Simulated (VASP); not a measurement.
**CdS in VASP 6.6.1, single-point calculation**

INCAR

```
PREC = Accurate
NSW = 0
METAGGA = MBJ
ENCUT = 520
LREAL = .FALSE.
NBANDS = 16
IVDW = 12
EDIFF = 1E-7
NELM = 120
LWAVE = .FALSE.
LCHARG = .FALSE.
ISIF = 2
IBRION = -1
NELECT = 17.5
SIGMA = 0.02
ISMEAR = -1
LASPH = .TRUE.
```

KPOINTS

```
KPOINTS created by Atomic Simulation Environment
0
Gamma
8 8 8
0 0 0
```

POSCAR

```
Cd S
 1.0000000000000000
     0.0000000000000000    2.8804305461999999    3.0234619263000000
     2.8804305461999999    0.0000000000000000    3.0234619263000000
     2.8804305461999999    2.8804305461999999    0.0000000000000000
 Cd  S
   1   1
Cartesian
  0.0000000000000000  0.0000000000000000  0.0000000000000000
  1.4402152731000000  1.4402152731000000  1.5117309631500000
```

The recommended PBE PAW datasets give the neutral cell 18 valence electrons.

Command

```
mpirun -np 1 vasp_std
```

Standard output (part)

```
POSCAR found type information on POSCAR CdS
 POSCAR found :  2 types and       2 ions
|     EEEEEEE  RRRRRR   RRRRRR   OOOOOOO  RRRRRR      ###     ###     ###     |
|     E        R     R  R     R  O     O  R     R     ###     ###     ###     |
|     E        R     R  R     R  O     O  R     R     ###     ###     ###     |
|     EEEEE    RRRRRR   RRRRRR   O     O  RRRRRR       #       #       #      |
|     E        R    R   R    R   O     O  R    R      ###     ###     ###     |
|     EEEEEEE  R     R  R     R  OOOOOOO  R     R     ###     ###     ###     |
|     Unsupported xc functional, please specify VDW_S6, VDW_S8, VDW_A1        |
|     and VDW_A2 in the INCAR file.                                           |
|       ---->  I REFUSE TO CONTINUE WITH THIS SICK JOB ... BYE!!! <----       |
```

VASP stopped before the first electronic step.

The cell is charged and sits in a uniform background.

The run took about 0.8 s on one core of a shared host (Intel Xeon Platinum 8488C).
